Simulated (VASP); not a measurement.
Data:

```yaml
crystal:
  lattice:
    - [2.09804, -3.63390, 0.00000]
    - [2.09804, 3.63390, 0.00000]
    - [0.00000, 0.00000, 6.81490]
  atoms:
    - { symbol: Cd, position: [0.66667, 0.33333, 0.50000] }
    - { symbol: Cd, position: [0.33333, 0.66667, 0.00000] }
    - { symbol: S, position: [0.66667, 0.33333, 0.87700] }
    - { symbol: S, position: [0.33333, 0.66667, 0.37700] }
```

These are PBE GGA, VASP's PBE PAW potentials (set 64) (plane waves; VASP 6.6.1) values and carry that method's errors. Run with 480 eV cut-off, 12×12×6 Γ-centred mesh, Gaussian smearing of 0.050 eV, potentials Cd S.

Each row applies one change to this cell, which was relaxed at other settings and keeps the small stress of the first row; at a fixed cut-off the stress holds a Pulay part, so it need not integrate to ΔE exactly. Stress is in GPa, positive when the cell is compressed; gaps are those on the k-mesh, and 0.00 means metallic.

| change | ΔE (meV/atom) | σxx | σyy | σzz | largest shear component, with its sign (GPa) | gap (eV) |
|---|---|---|---|---|---|---|
| none | 0.0 | 0.35 | 0.35 | 0.45 | 0.00 | 1.12 |
| isotropic strain of +0.5 % | -0.1 | -0.45 | -0.45 | -0.35 | 0.00 | 1.09 |
| isotropic strain of -0.5 % | 2.1 | 1.21 | 1.21 | 1.30 | 0.00 | 1.16 |
| isotropic strain of +1.0 % | 1.7 | -1.19 | -1.19 | -1.09 | 0.00 | 1.05 |
| isotropic strain of -1.0 % | 6.3 | 2.13 | 2.13 | 2.23 | 0.00 | 1.19 |
| isotropic strain of +1.5 % | 5.3 | -1.87 | -1.87 | -1.77 | 0.00 | 1.01 |
| isotropic strain of -1.5 % | 12.7 | 3.12 | 3.12 | 3.22 | 0.00 | 1.23 |
| isotropic strain of +2.0 % | 10.6 | -2.51 | -2.51 | -2.41 | 0.00 | 0.98 |
| isotropic strain of -2.0 % | 21.5 | 4.18 | 4.18 | 4.29 | 0.00 | 1.27 |
| isotropic strain of +2.5 % | 17.5 | -3.10 | -3.10 | -3.00 | 0.00 | 0.94 |
| isotropic strain of -2.5 % | 32.7 | 5.32 | 5.32 | 5.43 | 0.00 | 1.30 |
| isotropic strain of +3.0 % | 26.0 | -3.65 | -3.65 | -3.55 | 0.00 | 0.91 |
| isotropic strain of -3.0 % | 46.6 | 6.54 | 6.54 | 6.65 | 0.00 | 1.34 |

Failed runs are left out, and for metals the shear rows, which the mesh's noise covers.

The compound is CdS in the wurtzite structure.
